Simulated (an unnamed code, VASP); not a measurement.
# Si26SbC27 (Sb_Si): VASP beside the unnamed code

Wanted: the spread between two codes on one cell, functional and k mesh. The cell is taken from a series of runs on this material, whose earlier steps may have relaxed, scaled, displaced or heated it; both programs get it as it stands.

Method: plane waves, with VASP 6.6.1 beside it; r2SCAN, in the unnamed code.

## (1) The structure

The cell holds 54 atoms: 26 Si, 27 C and 1 Sb. Its edges and angles: a = 9.242 Å, b = 9.242 Å, c = 9.242 Å, α = 60.0°, β = 60.0°, γ = 60.0°. It derives from SiC (SiC (F-43m)). Nearest the centre at fractional (0.333, 0.667, 0.667): Sb54 at 0.01 Å, C44 at 2.05 Å, C35 at 2.05 Å, C43 at 2.05 Å, C41 at 2.06 Å, Si15 at 3.12 Å, Si9 at 3.12 Å, Si17 at 3.12 Å.

Structure file:

```xyz
54
Lattice="0.0000 6.5349 6.5349 6.5349 0.0000 6.5349 6.5349 6.5349 0.0000" Properties=species:S:1:pos:R:3 pbc="T T T"
Si    0.0014    0.0015    0.0016
Si    2.1814    8.7076    6.5352
Si    4.3875   10.8611    6.5423
Si    2.1769    6.5384    8.7071
Si    4.3543    2.1782    2.1774
Si    6.5370   10.8908    8.7124
Si    4.3888    6.5444   10.8666
Si    6.5342    2.1789    4.3595
Si    8.7015   10.8620   10.8673
Si    6.5318    8.7122    2.1822
Si    2.1874    4.3301    2.2127
Si    4.3859    6.5293    2.2107
Si    2.1847    2.2092    4.3274
Si    4.3543    4.3587    4.3580
Si    6.5096    6.5253    4.3287
Si    4.3880    2.2080    6.5276
Si    6.5055    4.3316    6.5246
Si   13.0670   10.8908   10.8900
Si    2.1797    6.5347    4.3595
Si   10.8901    8.7165   10.8898
Si    2.1779    4.3608    6.5372
Si    4.3490    6.5339    6.5389
Si    6.5076    8.7467    6.5460
Si    4.3594    4.3554    8.7134
Si    6.5050    6.5410    8.7448
Si    8.7043    8.7449    8.7446
C     1.0862    1.0924    1.0908
C     3.2641    3.2710    1.0885
C     5.4440    5.4471    1.0885
C     3.2655    1.0867    3.2709
C     5.4454    3.2681    3.2687
C     7.6269    5.4482    3.2651
C     5.4462    1.0883    5.4491
C     7.6259    3.2642    5.4511
C     9.9008    5.3500    5.3511
C     1.0850    3.2674    3.2665
C     3.2663    5.4493    3.2682
C     5.4466    7.6265    3.2718
C     3.2648    3.2671    5.4478
C     5.4421    5.4502    5.4482
C     7.5271    7.7248    5.3512
C     5.4477    3.2691    7.6270
C     7.5286    5.3496    7.7241
C     9.8976    7.7203    7.7210
C     1.0878    5.4454    5.4461
C     3.2696    7.6255    5.4441
C     5.4454    9.8004    5.4429
C     3.2682    5.4434    7.6283
C     5.4479    7.6224    7.6225
C     7.6268    9.8032    7.6233
C     5.4429    5.4430    9.8033
C     7.6241    7.6224    9.8029
C     9.8040    9.8057    9.8038
Sb    8.7060    6.5313    6.5288
```

## (2) the unnamed code: single point, r2SCAN

The unnamed code runs on its PAW soft_1 files.

A single point takes one fixed geometry, so differences don't come from the geometry; what else differs is listed under the comparison.

input.yaml

```yaml
crystal:
  checkpoint: "../qm1_M2.relax.run"
  host: checkpoint
basis:
  ecutwfc: 500
  xc_grid: 2
hamiltonian:
  xc: r2scan
  pseudopotentials: { kind: paw, paw: { folder: soft_1 } }
kpoints:
  mp_grid: { grid: [2, 2, 2], shift: [0.5, 0.5, 0.5] }
scf:
  occupations: { method: fixed }
  max_iter: 60
output:
  forces: true
  eigenvalues: true
  charged_corrections: { defect_position: [0.333333, 0.666667, 0.666667] }
checkpoint:
  read: "../qm1_M2.relax.run"
  write: "../qm1_M2.point_neutral.run"
  compress: false
  write_wavefunctions: false
  write_every: 100000
magnetization:
  spin_polarized: true
  initial_magnetization: 1
  spin_locking: { lock_magnetization: hard }
```

Started as:

```sh
> dft run input.yaml --threads 4 --pin off --max-ram 7536MiB --backend cpu --events-out ev --progress --plain --runs-dir out
```

Numbers of over 12 decimals in the logs are rounded to 6 here.

The program printed:

```text
Warning: This run holds its total moment fixed (magnetization.spin_locking.lock_magnetization: hard) and mixes its density by anderson or broyden (scf.mixing.algorithm, typed or taken by auto). Slabs with a fixed moment have converged under broyden above another state at the same moment, at the default mixing steps and at smaller ones, and under scf.lower_state_search: standard, light or off a state that such a mixer [...]
checkpoint.read: the saved state was converged at a total charge of -1 e, and this run's is 0 e: a saved density that it takes is scaled to its electron count
crystal.checkpoint: the structure is that of <dir>, a `relax` run, at its step 9: its result, under r2scan at a charge of -1 e; 54 atoms read, 0 with a starting moment; this deck's charge is 0 e; crystal.structure_sha256 for this input is
Engine: dft, x86_64-unknown-linux-gnu
Pseudopotentials: kind: paw
Pseudopotential: Si, paw, valence charge 4, recommended cutoff 500 eV (meta_gga), soft_1/Si.paw
Pseudopotential: C, paw, valence charge 4, recommended cutoff 500 eV (meta_gga), soft_1/C.paw
Pseudopotential: Sb, paw, valence charge 15, recommended cutoff 500 eV (meta_gga), soft_1/Sb.paw
Functional definition: r2SCAN
  parameter k0 = 0.174
  parameter k1 = 0.065
  parameter a1 = 4.9479
  exchange = r2scan_x(k0 = k0, k1 = k1, a1 = a1)
  correlation = r2scan_c
Crystal: 54 atoms, lattice volume = 558.142 Å³
Basis set: ecut = 500 eV, 14163 PW (Γ), exchange–correlation on 144×144×144 points (8 copies of the dense FFT grid, shifted against one another)
Bands: 168, of which v1, the nominal top of the filled ones, is band 114 counted from 1 (113 counted from 0)
Symmetry: 1 space group operations
Space group: P1 (ITA 1), of the structure as read, at distance tolerance 8.2e-5 Å
Magnetic group: BNS 1.1 (UNI 1), of the structure as read, at distance tolerance 8.2e-5 Å
k-points: 4 of 8 (time reversal used)
Non-local potential: Si, projectors of the file, l = 0: 2, l = 1: 2, l = 2: 1
Non-local potential: C, projectors of the file, l = 0: 2, l = 1: 2, l = 2: 1
Non-local potential: Sb, projectors of the file, l = 0: 2, l = 1: 2, l = 2: 2, l = 3: 1
PAW form: soft (Blöchl's): semilocal exchange-correlation on the pseudo side does not see the compensation charge
PAW frozen core: Si, regenerated for the run's functional (the file was generated under x = pbe(κ = 0.804, μ = 0.219515), c = pbe(β = 0.066725))
PAW frozen core: C, regenerated for the run's functional (the file was generated under x = pbe(κ = 0.804, μ = 0.219515), c = pbe(β = 0.066725))
PAW frozen core: Sb, regenerated for the run's functional (the file was generated under x = pbe(κ = 0.804, μ = 0.219515), c = pbe(β = 0.066725))
PAW one-centre angular grid: Si, 302 points (default); XC on 160 Gauss nodes
PAW one-centre angular grid: C, 302 points (default); XC on 219 of its mesh's 2255 points in the sphere
PAW one-centre angular grid: Sb, 590 points (default); XC on 160 Gauss nodes
Initial density: read from a saved state, or passed on in memory by an earlier SCF of this step, an earlier step, the calling program or the single point that the run made first
Starting moments: Σ|m| = 1 μB on 54 of 54 sites; this step starts from the density that it was given
Initial wavefunctions: those read from a saved state, or passed on in memory by an earlier step or the calling program
Functional: x = r2scan, c = r2scan; τ floored in thin density (d = 2e-4 eV/Å³)
iter 1 solved again at ethr=7.39e-5 eV; its pass at ethr=3.10e-3 eV (dr2=1.68e-1 eV) is discarded
SCF iter   1: F=—  HF=-29921.405831 eV  |F-HF|=—  |Δ(HF+E_count)|=         —  Δρ=2.47e-3 (↑2.47e-3 ↓2.27e-3)  dr2=1.57e-1  dr2_τ=4.98e-4  dr2_m=6.49e-3  M=1.000 μB ∫|m|=1.155 μB  β_m=0.60  ethr=7.39e-5  ⟨swp⟩=2.0  Hψ=3776  notcnv=0  defer=416
preconditioner: auto → Resta (q_TF=auto, 2.348 Å⁻¹)  ε∞=4.3  [insulator: Δε(μ)=0.160 eV  Ē_g=12.790 eV  n_scr=112 (ndim 8)  ℏωp=23.2 eV  f_vac=0.000  ε∞_Penn≈4.3]
spin=Collinear: Resta preconditioning applied to the charge; magnetization (m = ρ↑ − ρ↓) channel mixes plain (no charge-response kernel on spin).
SCF iter   2: F=—  HF=-29921.387552 eV  |F-HF|=—  |Δ(HF+E_count)|=   1.83e-2  Δρ=1.52e-3 (↑1.52e-3 ↓1.26e-3)  dr2=6.37e-2  dr2_τ=1.15e-4  dr2_m=1.33e-3  M=1.000 μB ∫|m|=1.113 μB  β_m=0.32  ethr=6.90e-5  ⟨swp⟩=3.0  Hψ=1832  notcnv=0  defer=420  κ⁻¹=1.0e0(r=1)
[...]
atom  10  C     -0.00266034     0.00768328    -0.00252168
  atom  11  Si    -0.08846542     0.01590067     0.02325247
  atom  12  C     -0.00984304    -0.01217637     0.10114387
  atom  13  Si    -0.01823681    -0.07026950    -0.11822985
  atom  14  C     -0.02371667     0.02900267     0.00967582
  atom  15  Si    -0.00611570    -0.02325997    -0.06923801
  atom  16  C     -0.01521432     0.10987818    -0.03226494
  atom  17  Si     0.05541611     0.00149413    -0.11154604
  atom  18  C     -0.07754442     0.06839379     0.07008212
  atom  19  Si     0.04282892     0.01396042    -0.09983165
  atom  20  C      0.00090042     0.01810633     0.03916699
  atom  21  Si    -0.07726765    -0.09489396    -0.02790288
  atom  22  C      0.02061437    -0.00337250    -0.00579793
  atom  23  Si     0.05500514    -0.02593925    -0.00942143
  atom  24  C     -0.01134070     0.06293764    -0.03048627
  atom  25  Si    -0.01016324     0.05548070    -0.04059921
  atom  26  C      0.03351937    -0.00026529     0.02441271
  atom  27  Si     0.02712343    -0.05891993    -0.02596698
  atom  28  C      0.09912310    -0.02627725     0.00156154
  atom  29  Si    -0.11563429     0.02610948    -0.02204886
  atom  30  C      0.07103517    -0.07417129     0.04869198
  atom  31  Si    -0.01665511     0.06469467     0.02476125
  atom  32  C     -0.01062802    -0.01044408     0.05221330
  atom  33  Si    -0.02113072    -0.10226475     0.05718190
[...]
atom  47  Si    -0.11003136    -0.01631747    -0.08625750
  atom  48  C     -0.00059753    -0.01638228     0.03343879
  atom  49  Si    -0.10298526     0.01660285    -0.00281581
  atom  50  C      0.04710356    -0.00133174     0.00940805
  atom  51  Si    -0.04810808     0.01058891     0.04555641
  atom  52  C      0.02679010     0.03547843    -0.00265861
  atom  53  Si     0.02764778    -0.00674491     0.03917738
  atom  54  C      0.05204478    -0.02092421     0.00407302
  max |Σ_I F_I| component: 1.18e-3 eV/Å
--- Band table (eV; the first three rows and the last of 8) ---
  k-point 0 ↑: bands = [... 110 lower, 9.0835, 9.6155, 9.6163, 12.3577, 12.5009, 12.5290, 13.1068, 13.2552, ... 50 higher]
  k-point 1 ↑: bands = [... 110 lower, 9.0133, 9.2628, 9.4932, 11.8216, 13.0251, 13.1507, 13.6087, 13.6783, ... 50 higher]
  k-point 2 ↑: bands = [... 110 lower, 9.0139, 9.2630, 9.4938, 11.8213, 13.0320, 13.1440, 13.6153, 13.6722, ... 50 higher]
  k-point 3 ↓: bands = [... 110 lower, 9.0243, 9.2777, 9.5011, 11.9368, 13.1324, 13.2303, 13.7083, 13.7565, ... 50 higher]
```

Run time: 98 s. Hardware: 4 threads of Intel Xeon Platinum 8259CL at 2.50GHz (Skylake/Cascade Lake), shared host; peak memory 3 GiB.

## (3) VASP: single point, r2SCAN

The same cell, functional and mesh now go to VASP, with its own data sets.

Lines of VASP's logs that name or quote its potential files are left out.

INCAR

```
SYSTEM = Si26SbC27
PREC = Accurate
ENCUT = 580
EDIFF = 1E-06
NELM = 200
ISMEAR = 0
SIGMA = 0.01
LREAL = Auto
ALGO = Normal
METAGGA = R2SCAN
LASPH = .TRUE.
NBANDS = 152
ISPIN = 2
MAGMOM = 0 0 0 0 0 0 0 0 0 0 0 0 0 0 0 0 0 0 0 0 0 0 0 0 0 0 0 0 0 0 0 0 -0 0 0.01 0 0 0 0 0 0.01 0 0.01 0.01 0 0 0 0 0 0 0 0 0 0.01
LORBIT = 11
LWAVE = .FALSE.
LCHARG = .FALSE.
ISIF = 2
ISYM = 0
NUPDOWN = 1
GGA_COMPAT = .FALSE.
LMIXTAU = .TRUE.
KPAR = 4
```

POSCAR

```
Si26SbC27
1.0
    0.0000000000      6.5348887282      6.5348887282
    6.5348887282      0.0000000000      6.5348887282
    6.5348887282      6.5348887282      0.0000000000
Si C Sb
26 27 1
Direct
    0.0001320310      0.0001166787      0.0001001296
    0.9993593794      0.0006913461      0.3331208347
    0.9958798059      0.0052471040      0.6661427862
    0.9999111571      0.3324926173      0.0006256674
    0.0001081400      0.3330934250      0.3332159394
    0.9997264616      0.3334893763      0.6668334630
    0.9963601756      0.6664972866      0.0051015481
    0.0003217145      0.6667857922      0.3331083673
    0.9967927355      0.6661776738      0.6653677275
    0.3337883650      0.0001355604      0.9993906634
    0.3332377797      0.0053624157      0.3293683876
    0.3331388910      0.0051558139      0.6660006231
    0.3329782562      0.3292225653      0.0050904287
    0.3337726771      0.3331063758      0.3332136684
    0.3324076739      0.3299908786      0.6661324619
    0.3326421506      0.6662391137      0.0052336641
    0.3328864085      0.6655468001      0.3299630219
    0.6667148814      0.9997238043      0.9998459300
    0.6667712475      0.0003437157      0.3332028325
    0.6668937139      0.9995153980      0.6669396614
    0.6671975333      0.3331514161      0.0001164186
    0.6674800922      0.3331400152      0.3323656502
    0.6721677788      0.3295356182      0.6662871082
    0.6663794831      0.6669887516      0.0001082358
    0.6718403272      0.6663335896      0.3290932957
    0.6721759984      0.6659595710      0.6660096910
    0.0839274959      0.0829881761      0.0832340205
    0.0838078956      0.0827547381      0.4167398944
    0.0835265341      0.0830481861      0.7500189104
    0.0835615569      0.4169668001      0.0827296842
    0.0835008975      0.4166868949      0.4165985177
    0.0831246330      0.4165182444      0.7505840651
    0.0834846330      0.7503595076      0.0830446191
    0.0833509720      0.7508008199      0.4161464143
    0.0612288890      0.7576176178      0.7574548316
    0.4169092455      0.0829440878      0.0830809567
    0.4170785188      0.0830341323      0.4167926644
    0.4171167753      0.0835447271      0.7499255774
    0.4169945204      0.4166488450      0.0829504304
    0.4174718462      0.4162345856      0.4165474696
    0.4245559183      0.3943049291      0.7575226311
    0.4168719789      0.7502494622      0.0833835259
    0.4242692453      0.7577099029      0.3943539236
    0.4241603782      0.7573416704      0.7572398146
    0.7501010480      0.0832883129      0.0831792577
    0.7498172485      0.0832589825      0.4170713450
    0.7496639898      0.0832375510      0.7500410091
    0.7500876129      0.4172329336      0.0828888812
    0.7495888217      0.4168403301      0.4168264649
    0.7497894523      0.4167583674      0.7503374993
    0.7500794071      0.7500699341      0.0828345866
    0.7499096839      0.7501701515      0.4165040670
    0.7502399657      0.7499882190      0.7502684284
    0.3331489692      0.6659249403      0.6663035065
```

KPOINTS

```
Points of the shifted mesh
8
Reciprocal
 0.2500000000  0.2500000000  0.2500000000 1
 0.2500000000  0.2500000000  0.7500000000 1
 0.2500000000  0.7500000000  0.2500000000 1
 0.2500000000  0.7500000000  0.7500000000 1
 0.7500000000  0.2500000000  0.2500000000 1
 0.7500000000  0.2500000000  0.7500000000 1
 0.7500000000  0.7500000000  0.2500000000 1
 0.7500000000  0.7500000000  0.7500000000 1
```

The projector-augmented-wave data sets are Si, C and Sb (PBE family, release 64).

Started as:

```sh
> mpirun -np 8 vasp_std
```

The program printed:

```text
[banner, memory and clock lines left out]
running    8 mpi-ranks, on    1 nodes
[...]
|                                                                             |
|           W    W    AA    RRRRR   N    N  II  N    N   GGGG   !!!           |
|           W    W   A  A   R    R  NN   N  II  NN   N  G    G  !!!           |
|           W    W  A    A  R    R  N N  N  II  N N  N  G       !!!           |
|           W WW W  AAAAAA  RRRRR   N  N N  II  N  N N  G  GGG   !            |
|           WW  WW  A    A  R   R   N   NN  II  N   NN  G    G                |
|           W    W  A    A  R    R  N    N  II  N    N   GGGG   !!!           |
|                                                                             |
|     For optimal performance we recommend to set                             |
|       NCORE = 2 up to number-of-cores-per-socket                            |
|     NCORE specifies how many cores store one orbital (NPAR=cpu/NCORE).      |
|     This setting can greatly improve the performance of VASP for DFT.       |
[...]
|                                                                             |
|     You enforced a specific xc type in the INCAR file but a different       |
|     [... a line on the potential file left out ...]
|     I HOPE YOU KNOW WHAT YOU ARE DOING!                                     |
|                                                                             |

 LDA part: xc-table for (None), standard interpolation
 POSCAR, INCAR and KPOINTS ok, starting setup
[...]
entering main loop
       N       E                     dE             d eps       ncg     rms          rms(c)
DAV:   1     0.601567590413E+03    0.60157E+03   -0.10806E+05  4864   0.145E+03
DAV:   2    -0.532948442725E+03   -0.11345E+04   -0.10706E+04  5944   0.247E+02
DAV:   3    -0.613788759845E+03   -0.80840E+02   -0.79928E+02  5984   0.625E+01
DAV:   4    -0.615753125746E+03   -0.19644E+01   -0.19567E+01  5968   0.106E+01
[...]
DAV:  20    -0.534096798977E+03   -0.48458E-05   -0.51769E-06  5616   0.551E-03    0.426E-03
DAV:  21    -0.534096801348E+03   -0.23715E-05   -0.20644E-06  3536   0.419E-03    0.999E-04
DAV:  22    -0.534096801234E+03    0.11404E-06   -0.39361E-07  2920   0.193E-03
   1 F= -.53409680E+03 E0= -.53409680E+03  d E =-.378953E-18  mag=     1.0000
```

From OUTCAR (step 3):

```text
  FREE ENERGIE OF THE ION-ELECTRON SYSTEM (eV)
  ---------------------------------------------------
  free  energy   TOTEN  =      -534.0968012344 eV

  energy  without entropy=     -534.0968012344  energy(sigma->0) =     -534.09680123

 magnetization (x)
# of ion       s       p       d       tot
------------------------------------------
    1        0.001   0.005   0.000   0.005
    2        0.001   0.005   0.000   0.005
    3        0.001   0.005   0.000   0.006
    4        0.001   0.005   0.000   0.005
    5        0.001   0.005   0.000   0.006
    6        0.001   0.005   0.000   0.006
    7        0.001   0.005   0.000   0.006
    8        0.001   0.005   0.000   0.006
    9        0.001   0.005   0.000   0.006
   10        0.001   0.005   0.000   0.005
   11        0.001   0.005   0.000   0.006
   12        0.001   0.005   0.000   0.006
   13        0.001   0.005   0.000   0.006
[...]
--------------------------------------------------
tot          0.092   0.095   0.009   0.196
```

The run ends at a pressure of 3.37 GPa, with forces up to 0.16 eV/Å.

## (4) Comparison

Known differences besides the potentials themselves: VASP starts from the moments at which the unnamed code ended; VASP keeps PBE cores, the unnamed code makes them for the functional; fixed occupations in the unnamed code, narrow Gaussian smearing in VASP; the data sets hold 227 valence electrons in the unnamed code (on its PAW soft_1 files) and 217 in VASP; the cutoff is 500 eV in the unnamed code and 580 eV in VASP (PREC = Accurate, projectors in real space). Total energies have different zeros and are not compared.

Compared:

| quantity | unnamed code | VASP | difference |
| --- | --- | --- | --- |
| total moment, fixed by the input (μB) | 1.00 | 1.00 | 0.00 |

Forces on 9 of the 54 atoms, those with the largest forces and the largest differences (eV/Å; atoms numbered as in POSCAR):

| atom | unnamed code x, y, z | VASP x, y, z |
| --- | --- | --- |
| Si7 | -0.018, -0.070, -0.118 | -0.023, -0.080, -0.113 |
| Si9 | 0.055, 0.001, -0.112 | 0.067, 0.007, -0.107 |
| Si11 | -0.077, -0.095, -0.028 | -0.088, -0.090, -0.033 |
| Si23 | -0.110, -0.016, -0.086 | -0.106, -0.021, -0.096 |
| C35 | -0.078, 0.068, 0.070 | -0.009, 0.000, 0.002 |
| C41 | 0.071, -0.074, 0.049 | 0.002, -0.004, -0.020 |
| C43 | 0.056, 0.085, -0.081 | -0.012, 0.018, -0.012 |
| C44 | -0.135, -0.116, -0.137 | -0.070, -0.051, -0.071 |
| Sb54 | 0.099, 0.031, 0.106 | 0.107, 0.032, 0.112 |

The forces differ by 19 meV/Å r.m.s., which is 41.7 % of the r.m.s. force of 0.045 eV/Å (both taken over all components).

## (5) Outcome

```
r.m.s. force difference (single point, r2SCAN) : 19 meV/Å
```

In words: The r.m.s. force difference is 19 meV/Å (single point, r2SCAN), beyond the 12 meV/Å picked in this series as the mark of a large difference. The data sets hold unlike numbers of valence electrons (227 in the unnamed code and 217 in VASP), so part of the differences may come from the potentials. The single point, r2SCAN pair compares unlike magnetic states, so its differences don't measure the programs. What causes the difference of the single point, r2SCAN pair stays open here. How closely two codes agree says nothing of how well the functional describes the real material.

[Lines on the potential files, build, host, timing and source positions are cut from VASP's logs without a mark.]

[Logs are printed without paths, hosts, clocks, repeated set-up lines and the standing remarks that a program may print on its own settings, such as how far it seeks lower states.]

[Hosts, paths, dates, database ids (printed as entryN), source tags and the programs' standing remarks are cut or masked in the printed files.]

[VASP runs that did not converge can be left out without a line of their own.]
